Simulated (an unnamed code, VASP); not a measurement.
# W10Se (W(100)-c(2x2)-Se, hollow site): VASP beside the unnamed code

Wanted: the spread between two codes on one cell, functional and k mesh. The structure shown is the start of the unnamed-code relaxation below; VASP solves that cell, so the two are compared at the walk's first step.

Main program and level: unnamed code; plane waves, with VASP 6.6.1 beside it; PBEsol.

## 1. Starting point

The cell holds 11 atoms: 10 W and 1 Se. Its edges and angles: a = 4.469 Å, b = 4.469 Å, c = 25.130 Å, α = 90.0°, β = 90.0°, γ = 90.0°. Vacuum lies along c.

## 2. The unnamed code: relaxation, PBEsol

The unnamed code runs on its default PAW (the set named soft_2) files.

The two programs are compared at the cell with which this relaxation starts, whose forces are those of its first step.

The input, input.yaml:

```yaml
crystal:
  lattice:
    - [4.4689148571, 0.0, 0.0]
    - [0.0, 4.4689148571, 0.0]
    - [0.0, 0.0, 25.1304408303]
  atoms:
    - { symbol: W, position: [0.0, 0.0, 0.3382352127] }
    - { symbol: W, position: [0.5, 0.5, 0.3382352127] }
    - { symbol: W, position: [0.0, 0.5, 0.4011071699] }
    - { symbol: W, position: [0.5, 0.0, 0.4011071699] }
    - { symbol: W, position: [0.0, 0.0, 0.4639791271] }
    - { symbol: W, position: [0.5, 0.5, 0.4639791271] }
    - { symbol: W, position: [0.0, 0.5, 0.5268510843] }
    - { symbol: W, position: [0.5, 0.0, 0.5268510843] }
    - { symbol: W, position: [0.0, 0.0, 0.5897230415] }
    - { symbol: W, position: [0.5, 0.5, 0.5897230415] }
    - { symbol: Se, position: [0.5, 0.0, 0.6617647873] }
kpoints:
  mp_grid: { grid: [6, 6, 1] }
hamiltonian:
  xc: pbesol
scf:
  occupations: { method: fermi_dirac, width: 0.1 }
  convergence: { dr2_threshold: 1.0e-08 }
efield:
  axis: 3
  dipole_correction: true
  ramp_position: 0.97
  ramp_width: 0.06
relax:
  f_tol: 0.015
  max_steps: 90
  constraints: [{ sites: [0, 1, 2, 3] }]
output:
  write_potential: true
  write_density: true
  volumetric_format: npy
```

On the command line:

```bash
> dft run input.yaml --threads 4 --pin off --max-ram 6144MiB --backend cpu --events-out ev --progress --plain --runs-dir out
```

Numbers of over 12 decimals in the logs are rounded to 6 here.

Output:

```text
Engine: dft, x86_64-unknown-linux-gnu
Pseudopotentials: kind: paw
Pseudopotential: W, paw, valence charge 14, recommended cutoff 420 eV (normal), W.paw
Pseudopotential: Se, paw, valence charge 16, recommended cutoff 420 eV (normal), Se.paw
Functional definition: PBEsol
  exchange = pbesol_x
  correlation = pbesol_c
Crystal: 11 atoms, lattice volume = 501.885 Å³
Basis set: ecut = 420 eV, 9915 PW (Γ), exchange–correlation on 60×60×360 points (8 copies of the dense FFT grid, shifted against one another)
Bands: 94, of which v1, the nominal top of the filled ones, is band 78 counted from 1 (77 counted from 0)
Symmetry: 8 space group operations
Space group: P4mm (ITA 99), of the structure as read, at distance tolerance 7.9e-5 Å
k-points: 10 of 36
Non-local potential: W, projectors of the file, l = 0: 3, l = 1: 2, l = 2: 2, l = 3: 1
Non-local potential: Se, projectors of the file, l = 0: 2, l = 1: 2, l = 2: 3, l = 3: 1
PAW form: soft (Blöchl's): semilocal exchange-correlation on the pseudo side does not see the compensation charge
PAW frozen core: W, regenerated for the run's functional, and the local potential with it (the file was generated under x = pbe(κ = 0.804, μ = 0.219515), c = pbe(β = 0.066725))
PAW frozen core: Se, regenerated for the run's functional, and the local potential with it (the file was generated under x = pbe(κ = 0.804, μ = 0.219515), c = pbe(β = 0.066725))
PAW one-centre angular grid: W, 590 points (default); XC on 64 Gauss nodes
PAW one-centre angular grid: Se, 590 points (default); XC on 64 Gauss nodes
Initial density: superposition of atomic densities (neutral atoms: chi_scale 0, normalization atom), corrected by the library's trained network
Initial wavefunctions: pseudopotential atomic-orbital guess
Functional: x = pbesol(κ = 0.804, μ = 0.123457), c = pbesol(β = 0.046)
SCF iter   1: F=—  HF=-107981.835756 eV  |F-HF|=—  |Δ(HF+E_count)|=         —  Δρ=6.43e-3  dr2=1.48e0  ethr=1.77e-3  p=-0.060 e·Å  D=-2.16e-2 V/Å  ΔV_dip=0.54 eV  dr2_dipole=5.59e-1  V_vac-E_F(+/−)=5.01/4.47 eV  ⟨swp⟩=9.5  Hψ=4518  notcnv=0
efield: sawtooth ramp at fractional position 0.9700 (set: `efield.ramp_position`, or a place that a band, a saddle search or an elastic batch's reference lends), width 0.0600; the density the first Hamiltonian is built on has a dipole p = -0.060 e·Å; the dipole correction subtracts the counter field D = -2.16e-2 V/Å, which shifts the + side's vacuum level by +0.54 eV against the − side's; the planar-averaged density in the ramp window peaks in size at 2.7e-5 e/Å³
preconditioner: auto → LDOS  [metal: Δε(μ)=0.043 eV  Ē_g=4.814 eV  σ=0.100 eV  W_gap=0.11  n_scr=112 (ndim 8)  ℏωp=13.5 eV  f_vac=0.560  D(μ)=9.62/eV (n_scr^D=50)  β→1.0]
SCF iter   2: F=—  HF=-107981.829404 eV  |F-HF|=—  |Δ(HF+E_count)|=   6.35e-3  Δρ=5.50e-3  dr2=3.71e-1  ethr=9.52e-4  p=-0.074 e·Å  D=-2.67e-2 V/Å  ΔV_dip=0.67 eV  dr2_dipole=2.09e-3  V_vac-E_F(+/−)=5.04/4.37 eV  ⟨swp⟩=3.0  Hψ=1440  notcnv=0
SCF iter   3: F=—  HF=-107981.784530 eV  |F-HF|=—  |Δ(HF+E_count)|=   4.49e-2  Δρ=1.75e-3  dr2=4.64e-2  ethr=2.38e-4  p=-0.073 e·Å  D=-2.62e-2 V/Å  ΔV_dip=0.66 eV  dr2_dipole=6.64e-3  V_vac-E_F(+/−)=5.03/4.37 eV  ⟨swp⟩=2.6  Hψ=1512  notcnv=0
SCF iter   4: F=—  HF=-107981.780076 eV  |F-HF|=—  |Δ(HF+E_count)|=   4.45e-3  Δρ=2.53e-4  dr2=8.91e-4  ethr=2.98e-5  p=-0.074 e·Å  D=-2.68e-2 V/Å  ΔV_dip=0.67 eV  dr2_dipole=1.29e-4  V_vac-E_F(+/−)=5.03/4.35 eV  ⟨swp⟩=2.1  Hψ=1221  notcnv=0
SCF iter   5: F=—  HF=-107981.779925 eV  |F-HF|=—  |Δ(HF+E_count)|=   1.51e-4  Δρ=9.21e-5  dr2=6.78e-5  ethr=5.71e-7  p=-0.075 e·Å  D=-2.72e-2 V/Å  ΔV_dip=0.68 eV  dr2_dipole=4.71e-6  V_vac-E_F(+/−)=5.03/4.34 eV  ⟨swp⟩=2.8  Hψ=1406  notcnv=0
SCF iter   6: F=—  HF=-107981.779786 eV  |F-HF|=—  |Δ(HF+E_count)|=   1.39e-4  Δρ=3.09e-5  dr2=1.01e-5  ethr=4.35e-8  p=-0.076 e·Å  D=-2.74e-2 V/Å  ΔV_dip=0.69 eV  dr2_dipole=4.48e-9  V_vac-E_F(+/−)=5.03/4.34 eV  ⟨swp⟩=2.4  Hψ=1427  notcnv=0
SCF iter   7: F=—  HF=-107981.779553 eV  |F-HF|=—  |Δ(HF+E_count)|=   2.33e-4  Δρ=8.80e-6  dr2=9.38e-7  ethr=6.45e-9  p=-0.076 e·Å  D=-2.75e-2 V/Å  ΔV_dip=0.69 eV  dr2_dipole=2.93e-8  V_vac-E_F(+/−)=5.03/4.34 eV  ⟨swp⟩=2.4  Hψ=1311  notcnv=0
SCF iter   8: F=—  HF=-107981.779554 eV  |F-HF|=—  |Δ(HF+E_count)|=   5.23e-7  Δρ=3.20e-6  dr2=1.25e-7  ethr=6.02e-10  p=-0.076 e·Å  D=-2.75e-2 V/Å  ΔV_dip=0.69 eV  dr2_dipole=5.94e-12  V_vac-E_F(+/−)=5.03/4.33 eV  ⟨swp⟩=3.0  Hψ=1616  notcnv=0
SCF iter   9: F=—  HF=-107981.779554 eV  |F-HF|=—  |Δ(HF+E_count)|=   5.99e-8  Δρ=1.08e-6  dr2=2.13e-8  ethr=8.03e-11  p=-0.076 e·Å  D=-2.75e-2 V/Å  ΔV_dip=0.69 eV  dr2_dipole=5.02e-10  V_vac-E_F(+/−)=5.03/4.33 eV  ⟨swp⟩=2.6  Hψ=1479  notcnv=0
[...]
relax step   6: F+E_penalty+E_count = -107982.33276204 eV  Δ(F+E_penalty+E_count) = -2.581e-5 eV  max|allowed force component| = 4.462e-3 eV/Å  Δτ_max = 0.0021 Å  (7 SCF iters, accepted)
NSCF: frozen V_eff on 10 k-points
the band table was solved once a step of the walk had ended and its energy, with any forces and stress, was formed, with the checks that follow a solve (4347 applications of the Hamiltonian). They found nothing against the state; the energy, forces and stress were not computed again (output.eigenvalues in the input reference)
WARN: The output density's exchange-correlation potential varies sharply where the density is thin. Do not read a vacuum level from v_tot or v_xc, or from such a field of the output density. On a cell that repeats whose density bears no net charge and no dipole along the vacuum's axis use v_es (v_loc + v_h of the components); under efield.dipole_correction with no amplitude use v_es + v_field, which holds any externa [...]
SCF converged after 7 iterations
Free energy (F): -107982.332762 eV
Harris-Foulkes:  -107982.332762 eV  (|F-HF|=1.54e-9)
Internal energy: -107982.003559 eV  (E = F + TS)
E sigma→0 (E₀):  -107982.168161 eV
Entropy (-TS):   -0.329203 eV (-29.928 meV/atom)
Fermi energy:    4.883799 eV
Dipole field:    D = 0.011700 V/Å  (p = 0.032452 e·Å, saw-weighted, corrected)
Work function:   Φ+ = 4.0985 eV   Φ− = 4.3926 eV
Levels:          The Fermi level and band energies are counted from a zero that moves with the ramp; work functions are not
--- Per-component energies (eV) ---
  E_band       = -3725.859595
  E_kinetic    = 4607.739419
  E_local      = -206264.227102  (includes V_loc(G=0)·N_el)
  E_nonlocal   = -551.833206
  E_hartree    = 101004.170518
  E_xc         = -2744.393520
  E_vxc        = -2470.057803  (∫ρ·V_xc dr)
  E_paw        = -86230.834473  (= ΣΔE_a)
  E_vpaw       = -1056.703161  (= ΣTr[D̂ρ^β])
  E_aug_tail   = -0.001220  (compensation charges beyond the density's cutoff)
  E_efield     = 0.000190  (sawtooth field / dipole correction)
  E_vefield    = 0.887849  (∫n·V_field dr)
  E_ewald      = 82194.149463
  E_core_change = 3.226372  (= ΣΔE_core)
  E_smearing   = -0.329203  (= −TS)
  E_closure    = -0.000000  (closes the sum)
  Σ components = -107982.332762   (vs F -107982.332762, Δ=0.00e0)
--- Forces (eV/Å), atoms counted from 1 ---
  atom   1  W     -0.00000000     0.00000000     1.64098226
  atom   2  W     -0.00000000     0.00000000     1.64098226
  atom   3  W      0.00000000     0.00000000    -1.63804526
  atom   4  W      0.00000000     0.00000000    -1.63659956
  atom   5  W      0.00000000     0.00000000     0.00251530
  atom   6  W      0.00000000     0.00000000     0.00251530
  atom   7  W     -0.00000000     0.00000000    -0.00446244
  atom   8  W     -0.00000000     0.00000000    -0.00301721
  atom   9  W      0.00000000     0.00000000    -0.00318168
  atom  10  W     -0.00000000     0.00000000    -0.00318168
  atom  11  Se     0.00000000     0.00000000     0.00149845
  max |Σ_I F_I| component: 5.74e-6 eV/Å
--- Band table (eV; the first three rows and the last of 10) ---
  k-point 0: bands = [... 74 lower, 4.4815, 4.6161, 4.8877, 4.9030, 4.9030, 5.4307, 6.1743, 6.4277, ... 12 higher]
  k-point 1: bands = [... 74 lower, 4.2916, 4.4988, 4.7010, 5.1808, 5.4026, 5.6943, 5.8175, 6.0235, ... 12 higher]
  k-point 2: bands = [... 74 lower, 4.1481, 4.4847, 4.7720, 4.8498, 4.8966, 5.1936, 5.2829, 5.7991, ... 12 higher]
  k-point 9: bands = [... 74 lower, 4.2550, 4.5497, 4.6564, 4.8306, 4.8306, 4.8637, 5.6664, 5.7345, ... 12 higher]
--- Relaxed structure (6 steps of the walk, 6 accepted, 0 SCFs on fresh bases) ---
  F+E_penalty+E_count = -107982.33276204 eV   max|allowed force component| = 4.462e-3 eV/Å
  atoms:
    - { symbol: W, position: [0.0, 0.0, 0.338235] }
    - { symbol: W, position: [0.5, 0.5, 0.338235] }
    - { symbol: W, position: [0.0, 0.5, 0.4011071699] }
    - { symbol: W, position: [0.5, 0.0, 0.4011071699] }
    - { symbol: W, position: [0, 0.0, 0.462673] }
    - { symbol: W, position: [0.5, 0.5, 0.462673] }
    - { symbol: W, position: [0, 0.5, 0.526624] }
    - { symbol: W, position: [0.5, 0.0, 0.524587] }
    - { symbol: W, position: [0, 0.0, 0.584653] }
    - { symbol: W, position: [0.5, 0.5, 0.584653] }
    - { symbol: Se, position: [0.5, 0.0, 0.639879] }
```

Elapsed: 73 s, on 4 threads of Intel Xeon Platinum 8259CL at 2.50GHz (Skylake/Cascade Lake), shared host; peak memory 1.4 GiB.

(Continued in part 2 of 2.)

[Lines on the potential files, build, host, timing and source positions are cut from VASP's logs without a mark.]

[Logs are printed without paths, hosts, clocks, repeated set-up lines and the standing remarks that a program may print on its own settings, such as how far it seeks lower states.]

[Hosts, paths, dates, database ids (printed as entryN), source tags and the programs' standing remarks are cut or masked in the printed files.]

[VASP runs that did not converge can be left out without a line of their own.]
